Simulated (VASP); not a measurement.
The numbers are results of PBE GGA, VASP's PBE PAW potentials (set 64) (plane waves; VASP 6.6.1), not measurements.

Gaps are without spin-orbit coupling.

```json
{
 "volume_per_atom": "38.63 Å³/atom",
 "band gap (over mesh and band path)": "3.61 eV",
 "smallest direct gap (over mesh and band path)": "3.70 eV",
 "hill_bulk_modulus": "7.6 GPa",
 "hill_shear_modulus": "4.2 GPa"
}
```

**Question.** Which relaxed crystal gives these values?
(A) TlBr, Pm-3m (221)
(B) WSe2, P6_3/mmc (194)
(C) MgI2, P-3m1 (164)
(D) Bi2Te3, R-3m (166)

**Answer.** C, MgI2, P-3m1 (164)
